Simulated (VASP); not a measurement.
Computed with PBE GGA, VASP's PBE PAW potentials (set 64) (plane waves; VASP).

The input files of a VASP run:

KPOINTS:
```
Automatic mesh
0
Gamma
6 6 1
0 0 0
```

### POSCAR
```
CeO2(111) slab
30.922680
  0.1249438992   0.0000000000   0.0000000000
 -0.0624719496   0.1082045859   0.0000000000
  0.0000000000   0.0000000000   0.9999999919
O Ce
10 5
Direct
  0.0000000000   0.0000000000   0.2713668896
  0.6666670000   0.3333330000   0.3716113419
  0.3333330000   0.6666670000   0.3219271559
  0.3333330000   0.6666670000   0.4744275089
  0.0000000000   0.0000000000   0.4232503484
  1.0000000000   0.0000000000   0.5767496516
  0.6666670000   0.3333330000   0.5255724911
  0.6666670000   0.3333330000   0.6780728441
  0.3333330000   0.6666670000   0.6283886581
  1.0000000000   0.0000000000   0.7286331104
  0.6666670000   0.3333330000   0.2962073695
  0.3333330000   0.6666670000   0.3976632283
  1.0000000000   0.0000000000   0.5000000000
  0.6666670000   0.3333330000   0.6023367717
  0.3333330000   0.6666670000   0.7037926305
```

**INCAR**
```
SYSTEM = CeO2(111) slab
PREC = Normal
ENCUT = 450
EDIFF = 1E-6
NELM = 100
ALGO = Normal
LREAL = .FALSE.
LASPH = .TRUE.
ISMEAR = 0
SIGMA = 0.05
GGA = PE
LMAXMIX = 6
LWAVE = .FALSE.
LCHARG = .FALSE.
NELMIN = 4
LDIPOL = .TRUE.
IDIPOL = 3
DIPOL = 0.5 0.5 0.5
LVHAR = .TRUE.
LORBIT = 11
```

POTCAR, in this order: O Ce (PBE.64 set). Program: vasp_std. Read from the step before: WAVECAR.

What VASP printed:

### OUTCAR
```
 ion  position               nearest neighbor table
   1  0.000  0.000  0.271-  11 2.36  11 2.36  11 2.36
   2  0.667  0.333  0.372-  11 2.33  12 2.37  12 2.37  12 2.37
   3  0.333  0.667  0.322-  12 2.34  11 2.37  11 2.37  11 2.37
   4  0.333  0.667  0.474-  13 2.37  13 2.37  13 2.37  12 2.37
   5  0.000  0.000  0.423-  12 2.37  12 2.37  12 2.37  13 2.37
   6  0.000  0.000  0.577-  14 2.37  14 2.37  14 2.37  13 2.37
   7  0.667  0.333  0.526-  13 2.37  13 2.37  13 2.37  14 2.37
   8  0.667  0.333  0.678-  14 2.34  15 2.37  15 2.37  15 2.37
   9  0.333  0.667  0.628-  15 2.33  14 2.37  14 2.37  14 2.37
  10  0.000  0.000  0.729-  15 2.36  15 2.36  15 2.36
  11  0.667  0.333  0.296-   2 2.33   1 2.36   1 2.36   1 2.36   3 2.37   3 2.37   3 2.37
  12  0.333  0.667  0.398-   3 2.34   5 2.37   5 2.37   5 2.37   2 2.37   2 2.37   2 2.37   4 2.37
  LATTYP: Found a hexagonal cell.
 ALAT       =     3.8636002133
 C/A-ratio  =     8.0035919977
 Subroutine PRICEL returns:
 Original cell was already a primitive cell.
 Subroutine GETGRP returns: Found 12 space group operations
The static configuration has the point symmetry D_3d.
The dynamic configuration has the point symmetry D_3d.
 Subroutine INISYM returns: Found 12 space group operations
 Subroutine IBZKPT returns following result:
 Found      7 irreducible k-points:

 Following reciprocal coordinates:
            Coordinates               Weight
  0.000000  0.000000  0.000000      1.000000
  0.166667  0.000000  0.000000      6.000000
  0.333333  0.000000  0.000000      6.000000
  0.500000  0.000000  0.000000      3.000000
  0.166667  0.166667  0.000000      6.000000
  0.333333  0.166667  0.000000     12.000000
  0.333333  0.333333  0.000000      2.000000
   k-points           NKPTS =      7   k-points in BZ     NKDIM =      7   number of bands    NBANDS=     72
   number of dos      NEDOS =    301   number of ions     NIONS =     15
   total plane-waves  NPLWV =  64000
   dimension x,y,z NGX =    20 NGY =   20 NGZ =  160
   dimension x,y,z NGXF=    40 NGYF=   40 NGZF=  320
   ions per type =              10   5
...
```

**OSZICAR**
```
       N       E                     dE             d eps       ncg     rms          rms(c)
DAV:   1    -0.130135800441E+03   -0.13014E+03   -0.73853E-03  1616   0.399E-01    0.301E-01
DAV:   2    -0.130137557945E+03   -0.17575E-02   -0.43544E-02  1640   0.101E+00    0.568E-01
DAV:   3    -0.130134996476E+03    0.25615E-02   -0.18974E-02  1680   0.690E-01    0.543E-02
DAV:   4    -0.130135030137E+03   -0.33661E-04   -0.63543E-04  1552   0.115E-01    0.172E-02
DAV:   5    -0.130135029798E+03    0.33861E-06   -0.32496E-05  1680   0.287E-02    0.106E-02
DAV:   6    -0.130135029000E+03    0.79811E-06   -0.69426E-06  1216   0.133E-02
   1 F= -.13013503E+03 E0= -.13013503E+03  d E =-.127917E-18
```

OUTCAR:
```
------------------------ aborting loop because EDIFF is reached ----------------------------------------
  FORCE on cell =-STRESS in cart. coord.  units (eV):
  Direction    XX          YY          ZZ          XY          YZ          ZX
  --------------------------------------------------------------------------------------
  Total       -7.4455677     -7.4455671     -2.3454517      0.0000000      0.0000000      0.0000000
  in kB      -29.8412014    -29.8411987     -9.4003707      0.0000000      0.0000000      0.0000000
  external PRESSURE =     -23.0275903 kB  Pullay stress =       0.0000000 kB
  volume of cell :      399.75
      direct lattice vectors                 reciprocal lattice vectors
     3.863600213  0.000000000  0.000000000     0.258825951  0.149433239  0.000000000
    -1.931800107  3.345975785  0.000000000     0.000000000  0.298866479  0.000000000
     0.000000000  0.000000000 30.922679749     0.000000000  0.000000000  0.032338724
 POSITION                                       TOTAL-FORCE (eV/Angst)
 -----------------------------------------------------------------------------------
      0.00000      0.00000      8.39139        -0.000000     -0.000000      0.014688
      1.93180      1.11532     11.49122         0.000000     -0.000000      0.020732
     -0.00000      2.23065      9.95485         0.000000      0.000000      0.008446
     -0.00000      2.23065     14.67057         0.000000     -0.000000      0.000154
      0.00000      0.00000     13.08803        -0.000000      0.000000     -0.013960
      0.00000      0.00000     17.83464         0.000000      0.000000      0.013960
      1.93180      1.11532     16.25211         0.000000      0.000000     -0.000154
      1.93180      1.11532     20.96783        -0.000000      0.000000     -0.008446
     -0.00000      2.23065     19.43146        -0.000000      0.000000     -0.020732
      0.00000      0.00000     22.53129         0.000000      0.000000     -0.014688
      1.93180      1.11532      9.15953         0.000000     -0.000000      0.017971
     -0.00000      2.23065     12.29681        -0.000000     -0.000000     -0.003534
      0.00000      0.00000     15.46134        -0.000000      0.000000      0.000000
      1.93180      1.11532     18.62587        -0.000000      0.000000      0.003534
     -0.00000      2.23065     21.76315        -0.000000      0.000000     -0.017971
 -----------------------------------------------------------------------------------
    total drift:                                0.000000     -0.000000      0.000000
  FREE ENERGIE OF THE ION-ELECTRON SYSTEM (eV)
  ---------------------------------------------------
  free  energy   TOTEN  =      -130.1350290003 eV

  energy  without entropy=     -130.1350290003  energy(sigma->0) =     -130.13502900

 total charge

# of ion       s       p       d       f       tot
--------------------------------------------------
    1        1.585   3.377   0.000   0.000   4.962
    2        1.585   3.436   0.000   0.000   5.021
    3        1.587   3.429   0.000   0.000   5.016
    4        1.586   3.431   0.000   0.000   5.017
    5        1.585   3.432   0.000   0.000   5.018
    6        1.585   3.432   0.000   0.000   5.018
    7        1.586   3.431   0.000   0.000   5.017
    8        1.587   3.429   0.000   0.000   5.016
    9        1.585   3.436   0.000   0.000   5.021
   10        1.585   3.377   0.000   0.000   4.962
   11        2.008   5.787   0.833   0.959   9.587
   12        2.011   5.807   0.855   0.949   9.622
   13        2.011   5.806   0.853   0.947   9.617
   14        2.011   5.807   0.855   0.949   9.622
   15        2.008   5.787   0.833   0.959   9.587
--------------------------------------------------
tot         25.904  63.204   4.231   4.762  98.102
```
(Selected blocks of OUTCAR.)

At this cut-off the stress carries a Pulay error, which pulls relaxed volumes low.

The cell is a thin slab with vacuum, built from CeO2 (fluorite): (111) face. The run is not spin-polarised, so no magnetic state was tried.
